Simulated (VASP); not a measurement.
# B2P3 in VASP: further runs

The runs below take B2P3 through single point, with PBE.

Everything below comes from runs of VASP 6.6.1. Logs are shortened: lines on timing, memory, paths and dates and some standing lists are left out, and cuts for length are marked.

### 1 The cell of the first run

The cell holds a disordered packing, 25 atoms: a = 7.015 Å, b = 7.223 Å, c = 7.246 Å, α = 89.15°, β = 90.07°, γ = 88.87°.

### 2 Single point, PBE

File INCAR:

```
SYSTEM = B2P3
ALGO = Normal
EDIFF = 1E-6
ENCUT = 520
GGA = PE
ISIF = 2
ISMEAR = -1
ISYM = 0
LASPH = .TRUE.
LCHARG = .TRUE.
LELF = .TRUE.
LREAL = Auto
LVHAR = .TRUE.
LWAVE = .FALSE.
NBANDS = 70
NELM = 60
PREC = Accurate
SIGMA = 0.2482
```

File KPOINTS:

```
Automatic mesh
0
Gamma
  1 1 1
  0.25 0.25 0.25
```

File POSCAR:

```
B2P3
1.0
    7.0141520000      0.0701380000     -0.0048670000
    0.0701380000      7.2226980000      0.0539610000
   -0.0048670000      0.0539610000      7.2453270000
P B
15 10
Direct
    0.2577406610      0.7746033476      0.9509559820
    0.5149153740      0.0231388451      0.7293225686
    0.5787400106      0.4462815588      0.0677417221
    0.0747357922      1.0152558744      0.0121681902
    0.5018393224      0.1349043679      0.3707026443
    0.7758236256      0.8805073601      0.2124225554
    0.8382960761      0.2586741599      0.8358305527
    0.6691150700      0.7307701830      0.6062390963
    0.2169486474      0.8131647506      0.4535727243
    0.8989054726      0.1839431089      0.4925046473
    0.4547768241      0.8265057815      0.2963289746
    0.2714953374      0.4382834223      0.1846900983
    1.0089214002      0.5190673773      0.4549834708
    0.5597446447      0.3867601464      0.7765774151
    0.1189839200      0.5623908754      0.8143150641
    0.6706158329      0.8791246280      0.9267369773
    0.6579887350      0.6869374068      0.8466031418
    0.6943356234      0.2959140684      0.3469123633
    0.5371717787      0.7768638289      0.0731829034
    0.1318312378      0.0667932653      0.4341661034
    0.9810664827      0.6796503574      0.2156869162
    1.0986077403      0.6361166267      0.0605356300
    0.8397716898      0.6632663368      1.0346110885
    0.2184370572      0.1826809591      0.2294224244
    0.9233061591      0.7025024710      0.5884242347
```

Potentials or basis: VASP PAW PBE potentials, release 64 (P, B).

Started as:

```sh
$ cat potpaw_PBE.64/P/POTCAR potpaw_PBE.64/B/POTCAR > POTCAR
$ mpirun -np 1 vasp_std > vasp.out
```

OUTCAR:

```text
SYSTEM = B2P3
   EDIFF = 1E-6
   ENCUT = 520
   GGA = PE
   ISIF = 2
   ISMEAR = -1
   ISYM = 0
   LASPH = .TRUE.
   LREAL = Auto
   NELM = 60
   PREC = Accurate

 ion  position               nearest neighbor table
   1  0.258  0.775  0.951-  22 1.70  15 2.09  19 2.15   4 2.19  11 2.89  12 2.94
   2  0.515  0.023  0.729-  16 2.06   8 2.53  14 2.68   5 2.71
   3  0.579  0.446  0.068-  14 2.16  12 2.32  19 2.40  18 2.41  17 2.42  23 2.44   7 2.82
   4  0.075  0.015  0.012-   1 2.19  24 2.25   7 2.70   6 2.74
   5  0.502  0.135  0.371-  18 1.81  24 2.25  11 2.33   2 2.71   6 2.88  10 2.95
   6  0.776  0.881  0.212-  21 2.02  23 2.09  19 2.11  16 2.20  11 2.37   4 2.74   5 2.88
   7  0.838  0.259  0.836-  14 2.18  10 2.59   4 2.70   3 2.82
   8  0.669  0.731  0.606-  17 1.77  25 1.80   2 2.53  11 2.77  14 2.88
   9  0.217  0.813  0.454-  20 1.92  11 2.02  25 2.43  13 2.60
  10  0.899  0.184  0.493-  20 1.88  18 1.94  13 2.57   7 2.59   5 2.95
  11  0.455  0.827  0.296-  19 1.76   9 2.02   5 2.33   6 2.37   8 2.77   1 2.89
  12  0.271  0.438  0.185-  24 1.91  22 2.05   3 2.32  13 2.75   1 2.94
  13  0.009  0.519  0.455-  25 1.75  21 2.08  10 2.57   9 2.60  15 2.74  12 2.75
  14  0.560  0.387  0.777-   3 2.16   7 2.18  17 2.35   2 2.68   8 2.88
  15  0.119  0.562  0.814-  22 1.87   1 2.09  25 2.34  13 2.74
  16  0.671  0.879  0.927-  17 1.52  19 1.60   2 2.06  23 2.08   6 2.20
  17  0.658  0.687  0.847-  16 1.52   8 1.77  23 1.87  19 1.96  14 2.35   3 2.42
  18  0.694  0.296  0.347-   5 1.81  10 1.94   3 2.41
  19  0.537  0.777  0.073-  16 1.60  11 1.76  17 1.96   6 2.11   1 2.15   3 2.40
  20  0.132  0.067  0.434-  24 1.80  10 1.88   9 1.92
  21  0.981  0.680  0.216-  22 1.43  23 1.65   6 2.02  13 2.08
  22  0.099  0.636  0.061-  21 1.43   1 1.70  23 1.83  15 1.87  12 2.05
  23  0.840  0.663  0.035-  21 1.65  22 1.83  17 1.87  16 2.08   6 2.09   3 2.44
  24  0.218  0.183  0.229-  20 1.80  12 1.91   4 2.25   5 2.25
  25  0.923  0.703  0.588-  13 1.75   8 1.80  15 2.34   9 2.43

IMPORTANT INFORMATION: All symmetrisations will be switched off!
NOSYMM: (Re-)initialisation of all symmetry stuff for point group C_1.

----------------------------------------------------------------------------------------

                                     Primitive cell

  volume of cell :     367.0000

  direct lattice vectors                    reciprocal lattice vectors
     7.014152000  0.070138000 -0.004867000     0.142582836 -0.001385383  0.000106097
     0.070138000  7.222698000  0.053961000    -0.001385383  0.138473583 -0.001032240
    -0.004867000  0.053961000  7.245327000     0.000106097 -0.001032240  0.138027755

  length of vectors
     7.014504352  7.223240099  7.245529574     0.142589606  0.138484360  0.138031655

  position of ions in fractional coordinates (direct lattice)
     0.257740661  0.774603348  0.950955982
[... 111 lines left out ...]
   NELECT =     105.0000    total number of electrons
   NUPDOWN=      -1.0000    fix difference up-down
   EMIN   =  10.00;   EMAX   =-10.00  energy-range for DOS
   EFERMI =   0.00;   METHOD = LEGACY
   ISMEAR =    -1;   SIGMA  =   0.25  broadening in eV -4-tet -1-fermi 0-gaus
   EFERMI_NEDOS =   21; number of points for ismear=-14 and -15
   IALGO  =     38    algorithm
   IMIX   =      4    mixing-type and parameters
     AMIX     =   0.40;   BMIX     =  1.00
     AMIX_MAG =   1.60;   BMIX_MAG =  1.00
  volume/ion in A,a.u.               =      14.68        99.07
  Fermi-wavevector in a.u.,A,eV,Ry     =   1.078738  2.038519 15.832764  1.163675
  Thomas-Fermi vector in A             =   2.214684
   LORBIT       =      0    0 simple, 1 ext, 2 COOP (PROOUT), +10 PAW based schemes
   GGA     = PE    functional components
   LHFCALC =     F    Hartree Fock is set to
   AEXX    =    0.0000 exact exchange contribution
   IVDW    =     0    specifies the selected vdW correction
   LEPSILON=     F    determine dielectric tensor
   LRPA    =     F    only Hartree local field effects (RPA)
 non-spin polarized calculation
  energy-cutoff  :      520.00
  volume of cell :      367.00
 maximum number of plane-waves:      9885
 NGX is ok and might be reduce to    54
   NGX = 27   NGY = 27   NGZ = 27

 number of electron     104.9999995 magnetization

 Free energy of the ion-electron system (eV)
  ---------------------------------------------------
  ext. energy  EPLUGINS =         0.00000000
  ---------------------------------------------------
  free energy    TOTEN  =      -127.41180408 eV

  energy without entropy =     -125.63969909  energy(sigma->0) =     -126.52575158

 E-fermi :   5.9299     XC(G=0): -10.0855

 val. band max:        5.9000773047   @ k =   0.2500   0.2500   0.2500
 cond. band min:       6.1134070000   @ k =   0.2500   0.2500   0.2500
 fundamental gap:      0.2133296953
 Fermi energy:         5.9298732389

 k-point     1 :       0.2500    0.2500    0.2500
  band No.  band energies     occupation
      1      -9.8753      2.00000
      2      -9.0083      2.00000
      3      -8.4240      2.00000
      4      -7.9355      2.00000
      5      -7.4040      2.00000
      6      -6.9546      2.00000
[... 56 lines left out ...]
     63       8.1544      0.00026
     64       8.4757      0.00007
 [bands above 64 left out]

------------------------ aborting loop because EDIFF is reached ----------------------------------------

  FORCE on cell =-STRESS in cart. coord.  units (eV):
  Direction    XX          YY          ZZ          XY          YZ          ZX
  --------------------------------------------------------------------------------------
  -------------------------------------------------------------------------------------
  Total       13.1967092      6.9309902     22.8874446      0.9976073      1.1760175    -25.3243924
  in kB       57.6116342     30.2579732     99.9175681      4.3551605      5.1340294   -110.5563226
  external PRESSURE =      62.5957252 kB  Pullay stress =       0.0000000 kB

 VOLUME and BASIS-vectors are now :
 -----------------------------------------------------------------------------
  energy-cutoff  :      520.00
  volume of cell :      367.00
      direct lattice vectors                 reciprocal lattice vectors
     7.014152000  0.070138000 -0.004867000     0.142582836 -0.001385383  0.000106097
     0.070138000  7.222698000  0.053961000    -0.001385383  0.138473583 -0.001032240
    -0.004867000  0.053961000  7.245327000     0.000106097 -0.001032240  0.138027755

 POSITION                                       TOTAL-FORCE (eV/Angst)
 -----------------------------------------------------------------------------------
      1.85753      5.66412      6.93053         3.619632      4.729352     -2.422591
      3.60977      0.24259      5.28292         1.122353      0.269069      0.075177
      4.09034      3.26760      0.51208         0.718424      0.932194      1.677656
      0.52522      0.11609      0.08862         0.638034      1.679634      0.911793
      3.52763      1.02958      2.69070        -2.427124      0.054478      0.246263
      5.50247      6.42552      1.58281         2.561791      0.307042     -1.300059
[... 17 lines left out ...]
      1.54385      1.34715      1.67103         0.331085     -1.022022      0.390555
      6.52262      5.17047      4.29674         1.129403      0.894451      3.119141
 -----------------------------------------------------------------------------------
    total drift:                                0.003552     -0.002606     -0.002642

  FREE ENERGIE OF THE ION-ELECTRON SYSTEM (eV)
  ---------------------------------------------------
  free  energy   TOTEN  =      -127.4118040801 eV

  energy  without entropy=     -125.6396990876  energy(sigma->0) =     -126.52575158
```

stdout:

```text
POSCAR found type information on POSCAR P B
 POSCAR found :  2 types and      25 ions
 scaLAPACK will be used
 LDA part: xc-table for (Slater+PW92), standard interpolation
 POSCAR, INCAR and KPOINTS ok, starting setup
 FFT: planning ... GRIDC
 FFT: planning ... GRID_SOFT
 FFT: planning ... GRID
 WAVECAR not read
 entering main loop
```

Run time: 1.7 min. Hardware: 1 thread of Intel Xeon 8259CL, shared host; peak memory 0.41 GiB.

Results:

* Free energy: -127.4118 eV
* Pressure: 6.3 GPa
* Largest force: 7.695 eV/Å
* Band gap on the k mesh: zero (an odd number of electrons rules out a gap without spin polarisation)

Forces on the atoms (eV/Å):
```
P    3.620  4.729 -2.423
P    1.122  0.269  0.075
P    0.718  0.932  1.678
P    0.638  1.680  0.912
P   -2.427  0.054  0.246
P    2.562  0.307 -1.300
P    0.214 -0.351 -1.639
P   -1.925  1.424 -2.493
P   -3.080  0.164  1.992
P   -0.128  0.925  1.468
P    1.522  0.601  1.846
P   -0.256 -0.623  0.670
P    1.089 -1.452 -3.411
P   -0.129 -0.374 -0.482
P   -1.214 -0.802 -2.846
B    1.298  3.676  1.405
B    1.098 -4.773  3.102
B    0.537  0.238 -0.877
B   -2.074 -2.518 -2.705
B    0.261  0.724 -2.244
B   -4.056  0.840  6.486
B    0.836 -5.275 -1.056
B   -1.685 -0.266 -1.913
B    0.331 -1.022  0.391
B    1.129  0.894  3.119
```

Caveat: the k points lie up to 0.90 Å⁻¹ apart, too coarse for converged energies and pressures of a metal; the atoms stand as in a frame of molecular dynamics.

### 3 Single point, PBE

File INCAR:

```
SYSTEM = B2P3
PREC     = Accurate       ! precision mode
ENCUT    = 520            ! plane-wave cutoff, eV
EDIFF    = 1E-6           ! SCF threshold, eV
ISMEAR   = -1             ! smearing method
SIGMA    = 0.2482         ! smearing width, eV
LREAL    = Auto         
LASPH    = .TRUE.         ! aspherical terms in the spheres
NELM     = 100            ! most SCF steps
ALGO     = Normal         ! electronic algorithm
ISIF     = 2              ! what is computed and relaxed
LWAVE    = .FALSE.        ! write WAVECAR
LCHARG   = .FALSE.        ! write CHGCAR
GGA      = PE             ! functional
NBANDS   = 70             ! bands
ISYM     = 0
```

KPOINTS is that of step 2.

File POSCAR:

```
B2P3
1.0
    7.0141520000      0.0701380000     -0.0048670000
    0.0701380000      7.2226980000      0.0539610000
   -0.0048670000      0.0539610000      7.2453270000
P B
15 10
Direct
    0.2186634181      0.8382434591      0.8894948123
    0.7024978473      0.0408622810      0.7472116976
    0.6149621499      0.5026705599      0.1835424978
    0.2169306542      1.1473033087     -0.1201681901
    0.4600741912      0.1484941914      0.4299145209
    0.9251163573      0.9007269005      0.1121700121
    0.8823194193      0.3022388117      0.8368492050
    0.6211484699      0.7832657573      0.5345132561
    0.1848150956      0.8442738905      0.5228794548
    0.8564492892      0.2312854362      0.4697745106
    0.4750205183      0.8448085821      0.2250468763
    0.2141241185      0.3701584547      0.2944910591
    0.9865112938      0.5413041807      0.4050044995
    0.5162208553      0.3446171903      0.9246568938
    0.1125133606      0.5015428850      0.7746102898
    0.6727586331      0.8534570762      1.0127562109
    0.5356591803      0.5865225869      0.7492155575
    0.6719737985      0.2797471349      0.3068147319
    0.4725583924      0.8254909519     -0.1759446296
    0.1012727219     -0.0275036210      0.3016675462
    0.8516279843      0.6738008586      0.1568058840
    1.0899481357      0.5279957542      0.1114571639
    0.6732351002      0.6804104102      0.8615060451
    0.2406201975      0.0948135133      0.1901930536
    0.8147884662      0.5806459550      0.7418318509
```

Potentials or basis: VASP PAW PBE potentials, release 64 (P, B).

Started as:

```sh
$ cat potpaw_PBE.64/P/POTCAR potpaw_PBE.64/B/POTCAR > POTCAR
$ mpirun -np 1 vasp_std > vasp.out
```

Wall time 81 s (1 thread of Intel Xeon 8259CL, shared host); peak memory 0.39 GiB.

Results (log left out):

| Item | Value |
| --- | --- |
| Free energy | -127.9971 eV |
| Pressure | -0.4 GPa |
| Largest force | 7.585 eV/Å |
| Band gap on the k mesh | zero (an odd number of electrons rules out a gap without spin polarisation) |

Forces on the atoms (eV/Å):
```
P   -0.821  0.220 -0.441
P   -1.628 -0.514 -0.931
P    0.666  0.762 -0.441
P    0.187 -0.065  2.155
P    0.933 -0.230 -1.460
P    0.757  1.811 -0.228
P    0.285  0.531  0.155
P   -0.311 -0.728  1.003
P   -0.149 -0.467 -1.108
P    1.475 -0.038  0.749
P   -0.634  0.803 -0.034
P    0.326  0.254 -1.698
P   -0.582  0.630  0.743
P    0.017  0.776 -1.042
P   -1.178  1.045  0.603
B   -0.622  0.894  0.338
B   -2.524 -3.015 -2.862
B   -2.073 -0.196  0.654
B    2.911 -1.127 -0.460
B   -1.722 -0.688  1.849
B    0.181 -5.362  0.675
B   -1.086  0.087 -0.244
B    1.434  4.758  5.730
B    1.998  2.202 -1.607
B    2.159 -2.343 -2.097
```

Stress tensor (GPa, compression positive):
```
-0.69 -0.39 -2.11
-0.39  1.02 -0.14
-2.11 -0.14 -1.40
```

Levels at points of the mesh, in eV from the Fermi level:
```csv
k point,band 49,band 50,band 51,band 52,band 53,band 54,band 55,band 56
"(0.25, 0.25, 0.25)",-0.81,-0.57,-0.36,-0.14,0.02,0.08,0.43,0.56
```

Caveat: the k points lie up to 0.90 Å⁻¹ apart, too coarse for converged energies and pressures of a metal; the atoms stand as in a frame of molecular dynamics.
